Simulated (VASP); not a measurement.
The cell holds one LiCl (rock salt) (110) slab, with vacuum along c, ions free to move until forces fall under 0.03 eV/Å, no reconstruction beyond this cell, dipole correction on. Ionisation potential and electron affinity count from the cell's own band edges, surface states included.

```yaml
crystal:
  lattice:
    - [3.63632, 0.00000, 0.00000]
    - [0.00000, 5.14253, 0.00000]
    - [0.00000, 0.00000, 25.91633]
  atoms:
    - { symbol: Li, position: [0.00000, 0.00000, 0.33655] }
    - { symbol: Li, position: [0.50000, 0.50000, 0.38424] }
    - { symbol: Li, position: [0.00000, 0.00000, 0.47060] }
    - { symbol: Li, position: [0.50000, 0.50000, 0.52940] }
    - { symbol: Li, position: [0.00000, 0.00000, 0.61576] }
    - { symbol: Li, position: [0.50000, 0.50000, 0.66345] }
    - { symbol: Cl, position: [0.50000, 0.00000, 0.39424] }
    - { symbol: Cl, position: [0.00000, 0.50000, 0.32244] }
    - { symbol: Cl, position: [0.50000, 0.00000, 0.53557] }
    - { symbol: Cl, position: [0.00000, 0.50000, 0.46443] }
    - { symbol: Cl, position: [0.50000, 0.00000, 0.67756] }
    - { symbol: Cl, position: [0.00000, 0.50000, 0.60576] }
```

Level of theory: PBE GGA, VASP's PBE PAW potentials (set 64) (plane waves; VASP). Settings: 450 eV cut-off, 6×4×1 Γ-centred mesh, Gaussian smearing of 0.050 eV, potentials Li_sv Cl.

```json
{
 "surface_energy": "18 meV/Å²",
 "ionisation_potential": "6.83 eV",
 "electron_affinity": "1.62 eV",
 "band gap (on the k-mesh)": "5.21 eV"
}
```

The cell is a thin slab with vacuum, built from LiCl (rock salt): (110) face.
